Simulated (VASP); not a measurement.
# CeMo (R-3m) in VASP: single point with PBE

Aim: the single point of CeMo with PBE.

Program: VASP 6.6.1. These are calculated values, not measurements. Logs are shortened: lines on timing, memory, paths and dates and some standing lists are left out, and cuts for length are marked.

**1. The cell of the first run**

It takes space group R-3m (No. 166, trigonal). The conventional cell has a = 3.369 Å, b = 3.369 Å, c = 13.055 Å, α = 90.00°, β = 90.00°, γ = 120.00°. Within 3.8 Å of Ce (site symmetry -3m) lie 6 Mo at 2.92 Å and 6 Ce at 3.37 Å. Within 3.8 Å of Mo (site symmetry -3m) lie 6 Ce at 2.92 Å and 6 Mo at 3.37 Å.

**2. Single point, PBE**

INCAR

```
SYSTEM = CeMo
PREC = Accurate
ENCUT = 520
EDIFF = 1E-6
ISMEAR = -1
SIGMA = 0.03
LREAL = .False.
LASPH = .True.
NELM = 60
ALGO = Normal
ISIF = 2
LWAVE = .False.
LCHARG = .True.
GGA = PE
LELF = .True.
LVHAR = .True.
NBANDS = 20
```

KPOINTS

```
regular mesh
0
Gamma
  12 12 12
  0 0 0
```

POSCAR

```
CeMo
1.0
    1.6844584529      0.9725225412      4.3515401624
   -1.6844584529      0.9725225412      4.3515401624
    0.0000000000     -1.9450450824      4.3515401624
Ce Mo
1 1
Direct
    0.0000000000      0.0000000000      0.0000000000
    0.5000000000      0.5000000000      0.5000000000
```

Potentials or basis: VASP PAW PBE potentials, release 64 (Ce, Mo_sv).

Run with:

```console
cat potpaw_PBE.64/Ce/POTCAR potpaw_PBE.64/Mo_sv/POTCAR > POTCAR
mpirun -np 1 vasp_std > vasp.out
```

OUTCAR:

```text
SYSTEM = CeMo
   PREC = Accurate
   ENCUT = 520
   EDIFF = 1E-6
   ISMEAR = -1
   LREAL = .False.
   LASPH = .True.
   NELM = 60
   ISIF = 2
   GGA = PE

 ion  position               nearest neighbor table
   1  0.000  0.000  0.000-   2 2.92   2 2.92   2 2.92   2 2.92   2 2.92   2 2.92
   2  0.500  0.500  0.500-   1 2.92   1 2.92   1 2.92   1 2.92   1 2.92   1 2.92

  LATTYP: Found a trigonal (rhomboedric) cell.
 ALAT       =     4.7664559326
 COS(alpha) =     0.7502189779

  Lattice vectors:

 A1 = (   1.6844584529,   0.9725225412,   4.3515401624)
 A2 = (  -1.6844584529,   0.9725225412,   4.3515401624)
 A3 = (   0.0000000000,  -1.9450450824,   4.3515401624)

Analysis of symmetry for initial positions (statically):
=====================================================================
 Subroutine PRICEL returns:
 Original cell was already a primitive cell.

 Routine SETGRP: Setting up the symmetry group for a
 trigonal (rhombohedral) supercell.

 Subroutine GETGRP returns: Found 12 space group operations
 (whereof 12 operations were pure point group operations)
 out of a pool of 12 trial point group operations.

The static configuration has the point symmetry D_3d.

Analysis of symmetry for dynamics (positions and initial velocities):
=====================================================================
 Subroutine PRICEL returns:
 Original cell was already a primitive cell.

 Routine SETGRP: Setting up the symmetry group for a
 trigonal (rhombohedral) supercell.

 Subroutine GETGRP returns: Found 12 space group operations
 (whereof 12 operations were pure point group operations)
 out of a pool of 12 trial point group operations.

The dynamic configuration has the point symmetry D_3d.

 Subroutine INISYM returns: Found 12 space group operations
 (whereof 12 operations are pure point group operations),
 and found     1 'primitive' translations

----------------------------------------------------------------------------------------

                                     Primitive cell

  volume of cell :      42.7715

  direct lattice vectors                    reciprocal lattice vectors
     1.684458453  0.972522541  4.351540162     0.296831305  0.171375634  0.076601231
    -1.684458453  0.972522541  4.351540162    -0.296831305  0.171375634  0.076601231
     0.000000000 -1.945045082  4.351540162     0.000000000 -0.342751267  0.076601231

  length of vectors
     4.766455933  4.766455933  4.766455933     0.351206748  0.351206748  0.351206748

  position of ions in fractional coordinates (direct lattice)
     0.000000000  0.000000000  0.000000000
     0.500000000  0.500000000  0.500000000

  ion indices of the primitive-cell ions
   primitive index   ion index
                 1           1
                 2           2

----------------------------------------------------------------------------------------

 KPOINTS: regular mesh

Automatic generation of k-mesh.
 Grid dimensions read from file:
 generate k-points for:   12   12   12

 Generating k-lattice:

  Cartesian coordinates                     Fractional coordinates (reciprocal lattice)
     0.024735942  0.014281303  0.006383436     0.083333333 -0.000000000  0.000000000
    -0.024735942  0.014281303  0.006383436    -0.000000000  0.083333333  0.000000000
     0.000000000 -0.028562606  0.006383436     0.000000000  0.000000000  0.083333333

  Length of vectors
     0.029267229  0.029267229  0.029267229

  Shift w.r.t. Gamma in fractional coordinates (k-lattice)
     0.000000000  0.000000000  0.000000000

 Subroutine IBZKPT returns following result:
 ===========================================

 Found    189 irreducible k-points:

 Following reciprocal coordinates:
            Coordinates               Weight
  0.000000  0.000000  0.000000      1.000000
  0.083333 -0.000000  0.000000      6.000000
  0.166667 -0.000000  0.000000      6.000000
  0.250000 -0.000000  0.000000      6.000000
  0.333333 -0.000000  0.000000      6.000000
  0.416667 -0.000000 -0.000000      6.000000
[... 16 lines left out ...]
  0.500000  0.166667  0.000000     12.000000
 -0.416667  0.166667  0.000000     12.000000
 [... further k-points ...]
   k-points           NKPTS =    189   k-points in BZ     NKDIM =    189   number of bands    NBANDS=     20
   number of dos      NEDOS =    301   number of ions     NIONS =      2
   total plane-waves  NPLWV =  46656
   dimension x,y,z NGX =    36 NGY =   36 NGZ =   36
   dimension x,y,z NGXF=    72 NGYF=   72 NGZF=   72
   ions per type =               1   1
   NGX,Y,Z   is equivalent  to a cutoff of  12.56, 12.56, 12.56 a.u.
   NGXF,Y,Z  is equivalent  to a cutoff of  25.11, 25.11, 25.11 a.u.
 SYSTEM =  CeMo
   PREC   = accura    normal or accurate (medium, high low for compatibility)
   ISTART =      0    job   : 0-new  1-cont  2-samecut
   ICHARG =      2    charge: 1-file 2-atom 10-const
   ISPIN  =      1    spin polarized calculation?
   LNONCOLLINEAR =      F non collinear calculations
   LSORBIT =      F    spin-orbit coupling
   LASPH  =      T    aspherical Exc in radial PAW
   ENCUT  =  520.0 eV  38.22 Ry    6.18 a.u.   8.86  8.86  8.86*2*pi/ulx,y,z
   NELM   =     60;   NELMIN=  2; NELMDL= -5     # of ELM steps
   EDIFF  = 0.1E-05   stopping-criterion for ELM
   LREAL  =      F    real-space projection
   EDIFFG = 0.1E-04   stopping-criterion for IOM
   NSW    =      0    number of steps for IOM
   IBRION =     -1    ionic relax: 0-MD 1-quasi-New 2-CG
   NFREE  =      0    steps in history (QN), initial steepest desc. (CG)
   ISIF   =      2    stress and relaxation
   ISYM   =      2    0-nonsym 1-usesym 2-fastsym
   POTIM  = 0.5000    time-step for ionic-motion
   TEBEG  =    0.0;   TEEND  =   0.0 temperature during run
   PSTRESS=    0.0 pullay stress
   NELECT =      26.0000    total number of electrons
   NUPDOWN=      -1.0000    fix difference up-down
   EMIN   =  10.00;   EMAX   =-10.00  energy-range for DOS
   EFERMI =   0.00;   METHOD = LEGACY
   ISMEAR =    -1;   SIGMA  =   0.03  broadening in eV -4-tet -1-fermi 0-gaus
   EFERMI_NEDOS =   21; number of points for ismear=-14 and -15
   IALGO  =     38    algorithm
   IMIX   =      4    mixing-type and parameters
     AMIX     =   0.40;   BMIX     =  1.00
     AMIX_MAG =   1.60;   BMIX_MAG =  1.00
  volume/ion in A,a.u.               =      21.39       144.32
  Fermi-wavevector in a.u.,A,eV,Ry     =   1.386802  2.620676 26.167003  1.923220
  Thomas-Fermi vector in A             =   2.511084
   LORBIT       =      0    0 simple, 1 ext, 2 COOP (PROOUT), +10 PAW based schemes
   GGA     = PE    functional components
   LHFCALC =     F    Hartree Fock is set to
   AEXX    =    0.0000 exact exchange contribution
   IVDW    =     0    specifies the selected vdW correction
   LEPSILON=     F    determine dielectric tensor
   LRPA    =     F    only Hartree local field effects (RPA)
 non-spin polarized calculation
  energy-cutoff  :      520.00
  volume of cell :       42.77
 maximum number of plane-waves:      1180
   NGX = 17   NGY = 17   NGZ = 17

 number of electron      26.0000000 magnetization

 Free energy of the ion-electron system (eV)
  ---------------------------------------------------
  ext. energy  EPLUGINS =         0.00000000
  ---------------------------------------------------
  free energy    TOTEN  =       -15.66647524 eV

  energy without entropy =      -15.65059875  energy(sigma->0) =      -15.65853700

 E-fermi :   9.9613     XC(G=0): -11.9701

 val. band max:        9.9471338050   @ k =   0.2500  -0.0000   0.0000
 cond. band min:       9.9653653703   @ k =   0.3333   0.2500   0.2500
 fundamental gap:      0.0182315653
 Fermi energy:         9.9613107328

 k-point     1 :       0.0000    0.0000    0.0000
  band No.  band energies     occupation
      1     -50.3371      2.00000
      2     -24.4665      2.00000
      3     -24.4017      2.00000
      4     -24.4017      2.00000
      5     -24.2525      2.00000
      6      -7.0266      2.00000
[... 12 lines left out ...]
     19      10.9787      0.00000
     20      10.9787      0.00000

 k-point     2 :       0.0833   -0.0000    0.0000
  band No.  band energies     occupation
      1     -50.3359      2.00000
      2     -24.4876      2.00000
      3     -24.4418      2.00000
      4     -24.4048      2.00000
      5     -24.1781      2.00000
      6      -7.0232      2.00000
[... 12 lines left out ...]
     19      10.9574      0.00000
     20      10.9727      0.00000

 k-point     3 :       0.1667   -0.0000    0.0000
  band No.  band energies     occupation
      1     -50.3328      2.00000
      2     -24.5676      2.00000
      3     -24.4542      2.00000
      4     -24.4132      2.00000
      5     -24.0492      2.00000
      6      -7.0135      2.00000
[... 12 lines left out ...]
     19      10.9352      0.00000
     20      10.9379      0.00000

 k-point     4 :       0.2500   -0.0000    0.0000
  band No.  band energies     occupation
      1     -50.3285      2.00000
      2     -24.6492      2.00000
      3     -24.4559      2.00000
      4     -24.4247      2.00000
      5     -23.9139      2.00000
      6      -7.1622      2.00000
[... 12 lines left out ...]
     19      10.9192      0.00000
     20      10.9708      0.00000

 k-point     5 :       0.3333   -0.0000    0.0000
  band No.  band energies     occupation
      1     -50.3242      2.00000
      2     -24.7155      2.00000
      3     -24.4550      2.00000
      4     -24.4361      2.00000
      5     -23.7940      2.00000
      6      -7.6865      2.00000
[... 12 lines left out ...]
     19      11.0353      0.00000
     20      11.1025      0.00000
[... 353 lines left out ...]
      6      -7.3121      2.00000
[... 12 lines left out ...]
     19      11.0613      0.00000
     20      11.2059      0.00000

 k-point    22 :       0.4167    0.1667    0.0000
  band No.  band energies     occupation
      1     -50.3226      2.00000
      2     -24.6912      2.00000
      3     -24.4697      2.00000
      4     -24.4533      2.00000
      5     -23.7794      2.00000
      6      -7.6556      2.00000
[... 12 lines left out ...]
     19      11.1009      0.00000
     20      11.3421      0.00000

 k-point    23 :       0.5000    0.1667    0.0000
  band No.  band energies     occupation
      1     -50.3199      2.00000
      2     -24.7147      2.00000
      3     -24.4765      2.00000
      4     -24.4495      2.00000
      5     -23.7274      2.00000
      6      -7.9043      2.00000
[... 12 lines left out ...]
     19      11.1464      0.00000
     20      11.2030      0.00000

 k-point    24 :      -0.4167    0.1667    0.0000
  band No.  band energies     occupation
      1     -50.3189      2.00000
      2     -24.7230      2.00000
      3     -24.4801      2.00000
      4     -24.4406      2.00000
      5     -23.7153      2.00000
      6      -8.0002      2.00000
[... 12 lines left out ...]
     19      11.1410      0.00000
     20      11.2107      0.00000

 [... further k-points ...]
[... 5 lines left out ...]
  --------------------------------------------------------------------------------------
  -------------------------------------------------------------------------------------
  Total        0.0121126      0.0121126      0.1748370      0.0000000      0.0000000      0.0000000
  in kB        0.4537253      0.4537253      6.5492207      0.0000000      0.0000000      0.0000000
  external PRESSURE =       2.4855571 kB  Pullay stress =       0.0000000 kB

 VOLUME and BASIS-vectors are now :
 -----------------------------------------------------------------------------
  energy-cutoff  :      520.00
  volume of cell :       42.77
      direct lattice vectors                 reciprocal lattice vectors
     1.684458453  0.972522541  4.351540162     0.296831305  0.171375634  0.076601231
    -1.684458453  0.972522541  4.351540162    -0.296831305  0.171375634  0.076601231
     0.000000000 -1.945045082  4.351540162     0.000000000 -0.342751267  0.076601231

 POSITION                                       TOTAL-FORCE (eV/Angst)
 -----------------------------------------------------------------------------------
      0.00000      0.00000      0.00000        -0.000000      0.000000      0.000000
      0.00000      0.00000      6.52731         0.000000      0.000000     -0.000000
 -----------------------------------------------------------------------------------
    total drift:                                0.000000     -0.000000      0.000000

  FREE ENERGIE OF THE ION-ELECTRON SYSTEM (eV)
  ---------------------------------------------------
  free  energy   TOTEN  =       -15.6664752449 eV

  energy  without entropy=      -15.6505987549  energy(sigma->0) =      -15.65853700
```

Wall time 2.1 min (1 thread of Intel Xeon 6975P-C (Granite Rapids), shared host); peak memory 0.36 GiB.

What came out:

```yaml
Free_energy: -15.6665 eV
Pressure: 0.2 GPa
Band_gap_on_the_k_mesh: zero (band 13 reaches 10.39 eV, above the bottom of band 14 at 9.15 eV)
```

Caveat: spin-orbit coupling is left out, which moves the levels of the heavy elements; without U or exact exchange the f levels are misplaced, which can shift volumes. Spin polarisation is off, so any magnetic state and its effect on volume and gap are missing.
